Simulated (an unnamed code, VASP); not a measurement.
One calculation of SiCF2, two programs

File INCAR:

```
SYSTEM = SiCF2
PREC = Accurate
ENCUT = 520
EDIFF = 1E-7
ISMEAR = 0
SIGMA = 0.05
LREAL = .FALSE.
LASPH = .TRUE.
NELM = 80
ALGO = Fast
ISIF = 2
LWAVE = .FALSE.
LCHARG = .FALSE.
LDIPOL = .TRUE.
IDIPOL = 3
DIPOL = 0.5 0.5 0.380
GGA = PE
IVDW = 12
NBANDS = 32
```

KPOINTS

```
Automatic mesh
0
G
  9 9 1
  0 0 0
```

Contents of POSCAR:

```
SiCF2
1.0
    3.1533814347      0.0000000000      0.0000000000
   -1.5766907174      2.7309084303      0.0000000000
    0.0000000000      0.0000000000     24.7119003264
C Si F
2 2 4
Direct
    0.3333333333      0.6666666667      0.2699915128
    0.1666666667      1.3333333333      0.5158629384
    0.6666666667      0.3333333333      0.2469162972
    0.5000000000      1.0000000000      0.4927877228
    0.3333333333      0.6666666667      0.3280180826
    0.6666666667      0.3333333333      0.1820985007
    0.1666666667      1.3333333333      0.5738895083
    0.5000000000      1.0000000000      0.4279699264
```

Input for the unnamed code:

```yaml
crystal:
  lattice:
    - [3.1533814347, 0.0, 0.0]
    - [-1.5766907174, 2.7309084303, 0.0]
    - [0.0, 0.0, 24.7119003264]
  atoms:
    - { symbol: C, position: [0.3333333333, 0.6666666667, 0.2699915128] }
    - { symbol: Si, position: [0.6666666667, 0.3333333333, 0.2469162972] }
    - { symbol: F, position: [0.3333333333, 0.6666666667, 0.3280180826] }
    - { symbol: F, position: [0.6666666667, 0.3333333333, 0.1820985007] }
    - { symbol: C, position: [0.1666666667, 1.3333333333, 0.5158629384] }
    - { symbol: Si, position: [0.5, 1.0, 0.4927877228] }
    - { symbol: F, position: [0.1666666667, 1.3333333333, 0.5738895083] }
    - { symbol: F, position: [0.5, 1.0, 0.4279699264] }
basis:
  ecutwfc: 420
kpoints:
  mp_grid: { grid: [9, 9, 1] }
hamiltonian:
  xc: pbe
  dispersion: d3bj
scf:
  occupations: { method: gaussian, width: 0.05 }
output:
  forces: true
  eigenvalues: true
efield:
  axis: 3
  dipole_correction: true
  ramp_width: 0.04
```

Alike in both runs: task single point; functional PBE; dispersion D3(BJ); k mesh 9 × 9 × 1; occupations gaussian, width 0.05 eV; no spin polarisation.

|  | VASP | unnamed code |
| --- | --- | --- |
| version | VASP 6.6.1 | unnamed code |
| potentials or method | VASP PAW PBE potentials, release 64 (C, Si, F) | scalar-relativistic, plane waves, PAW |
| plane-wave cutoff (eV) | 520 | 420 |
| valence electrons in the cell | 44 | 44 |

```csv
,VASP,unnamed code,unnamed code less VASP
gap on the k mesh at the Fermi level (eV),1.77,1.79,+0.026
least direct gap on the mesh (eV),1.77,1.79,+0.026
rms of the force components (eV/Å),0.131,0.031,-0.0999
```

One of these differences is far larger than is usual between the two programs; its cause wasn't traced.

How long it took:

|  | unnamed code | VASP |
| --- | --- | --- |
| wall time | 19 s | not given |
| run on | 1 thread | 1 core |
| processor | Arm Neoverse V1 | Intel Xeon Platinum 8559C (Emerald Rapids) |
| launch command | `dft run input.yaml --threads 1 --pin off --max-ram 3072MiB --backend cpu --events-out ev --progress --plain --runs-dir out` | `mpirun -np 1 vasp_std > vasp.out` |

Each time is that of a single run on a host shared with other jobs, which can slow it. A run may also have computed things that aren't shown. The unnamed code was a development build.
